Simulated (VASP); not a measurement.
VASP runs on MoN (space group P6_3/mmc) share one base input (LDA (Ceperley-Alder, Perdew-Zunger), plane waves, VASP's LDA PAW potentials (set 64)) and change the settings named in each case.

INCAR:
```
! general
SYSTEM  = MoN
PREC    = Accurate
ENCUT   = 400
LREAL   = .FALSE.
LASPH   = .TRUE.

! electronic loop
EDIFF   = 1E-6
NELM    = 100
ALGO    = Normal
LMAXMIX = 4

! smearing
ISMEAR  = -1
SIGMA   = 0.1

! ions
ISIF    = 2

! output
LWAVE   = .FALSE.
LCHARG  = .FALSE.
```

### KPOINTS
```
Automatic mesh
0
Gamma
9 9 2
0 0 0
```

POSCAR:
```
MoN
1
    2.8625680000     0.0000000000     0.0000000000
   -1.4312840000     2.4790560000     0.0000000000
    0.0000000000     0.0000000000    11.4506320000
Mo N
4 4
Direct
  0.0000000000   0.0000000000   0.2500000000
  0.0000000000   0.0000000000   0.7500000000
  0.0000000000   0.0000000000   0.5000000000
  0.0000000000   0.0000000000   0.0000000000
  0.3333330000   0.6666670000   0.3698500000
  0.6666670000   0.3333330000   0.6301500000
  0.6666670000   0.3333330000   0.8698500000
  0.3333330000   0.6666670000   0.1301500000
```

POTCAR, in this order: Mo_sv N (LDA.64 set). Program: vasp_std.

```
change                                                                                                                                                                                      E(σ→0) (eV/atom)  pressure (GPa)  −TS (eV)
------------------------------------------------------------------------------------------------------------------------------------------------------------------------------------------  ----------------  --------------  --------
base run                                                                                                                                                                                            -11.2453          -20.83   -0.1300
GGA = PS, POTCAR Mo_sv N (PBE.64 set)                                                                                                                                                               -10.7650          -15.60   -0.1289
GGA_COMPAT = .FALSE., LNONCOLLINEAR = .TRUE., LSORBIT = .TRUE., MAGMOM = 0.0 0.0 0.0 0.0 0.0 0.0 0.0 0.0 0.0 0.0 0.0 0.0 0.0 0.0 0.0 0.0 0.0 0.0 0.0 0.0 0.0 0.0 0.0 0.0, program vasp_ncl          -11.2957               ?   -0.1300
KPOINTS 5×5×1 Γ-centred mesh                                                                                                                                                                        -11.2873          -21.88   -0.0769
LDAU = .TRUE., LDAUJ = 0 0, LDAUL = 2 -1, LDAUTYPE = 2, LDAUU = 3.0 0                                                                                                                                -9.4854               ?         ?
```

Fill in the missing entries.

- GGA_COMPAT = .FALSE., LNONCOLLINEAR = .TRUE., LSORBIT = .TRUE., MAGMOM = 0.0 0.0 0.0 0.0 0.0 0.0 0.0 0.0 0.0 0.0 0.0 0.0 0.0 0.0 0.0 0.0 0.0 0.0 0.0 0.0 0.0 0.0 0.0 0.0, program vasp_ncl, pressure (GPa): -20.75
- LDAU = .TRUE., LDAUJ = 0 0, LDAUL = 2 -1, LDAUTYPE = 2, LDAUU = 3.0 0, pressure (GPa): -15.82
- LDAU = .TRUE., LDAUJ = 0 0, LDAUL = 2 -1, LDAUTYPE = 2, LDAUU = 3.0 0, −TS (eV): -0.1112

Energies of different potentials or functionals have different zeros.  At 400 eV the pressure can carry a Pulay error.

Left out are runs that ran out of time, are held back, or changed the cell or the kind of run, fixed moments of cells without a moment, rows past the twelfth, gaps on odd meshes, pressures of charged cells and columns that move by less than the noise.

The structure comes from a computed database's MoN entry; how it stands against other phases isn't given here. The cell was not relaxed at this level, its lattice was scaled by up to 2.5 %.
